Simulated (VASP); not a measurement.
Write the native input for VASP 6.6.1 that does the following.

| Item | Value |
| --- | --- |
| Task | single point |
| Functional | PBE |
| Potentials or basis | VASP PAW PBE potentials, release 64 (I, O, Cl) |
| Cutoff | 520 eV |
| k mesh | 4 × 4 × 2 |
| Occupations | fermi-dirac, width 0.05 eV |
| Spin | no spin polarisation |
| Dipole correction | no |
| Further INCAR settings | ALGO = Normal; EDIFF = 1e-06; NBANDS = 24 |

The structure of I2ClO2 (a cell with a defect) lies in POSCAR:

```
I2ClO2
1.0
    4.1040160000     -0.0016760000     -0.0117890000
   -0.0014530000      3.3387410000      0.0271920000
   -0.0234340000      0.0623650000      8.1628030000
I O Cl
2 2 1
Direct
    0.0161562163      0.5118363642      0.1281331439
    0.5017843081      0.9952202458      0.8544752956
    1.0599913793      0.9293679705      0.9811047583
    0.5148324333      0.4492385235      0.0744132457
    0.5327964626      0.5752493977      0.6241516494
```

The cell was built by a generator and needn't be a form met in nature.

One way to write it, as run:

INCAR

```
PREC     = Accurate       # precision mode
ENCUT    = 520            # plane-wave cutoff, eV
EDIFF    = 1E-6           # SCF threshold, eV
ISMEAR   = -1             # smearing method
SIGMA    = 0.05           # smearing width, eV
LREAL    = F              # projectors in reciprocal space
LASPH    = T              # aspherical terms in the spheres
NELM     = 100            # most SCF steps
ALGO     = Normal         # electronic algorithm
ISIF     = 2              # what is computed and relaxed
LWAVE    = F              # write WAVECAR
LCHARG   = F              # write CHGCAR
GGA      = PE             # functional
NBANDS   = 24             # bands
```

KPOINTS

```
regular mesh
0
Gamma
  4 4 2
```

Potentials or basis: VASP PAW PBE potentials, release 64 (I, O, Cl).

Command:

```sh
$ cat potpaw_PBE.64/I/POTCAR potpaw_PBE.64/O/POTCAR potpaw_PBE.64/Cl/POTCAR > POTCAR
$ mpirun -np 1 vasp_std > vasp.out
```

Results of the run:

```
Pressure               : 25.2 GPa
Largest force          : 5.688 eV/Å
Band gap on the k mesh : none (metal or under the smearing width)
```

Caveat: the k mesh is coarse (spacing up to 0.47 Å⁻¹), so the values aren't converged; so large a pressure means that the cell lies far from this level's equilibrium, or that cutoff or potentials fall short; an odd number of electrons without spin polarisation forces a metal; a magnetic or distorted state may lie lower.

It took 27 s on 1 thread of Intel(R) Xeon(R) 6975P-C (Granite Rapids) (shared host), peak memory 0.24 GiB.
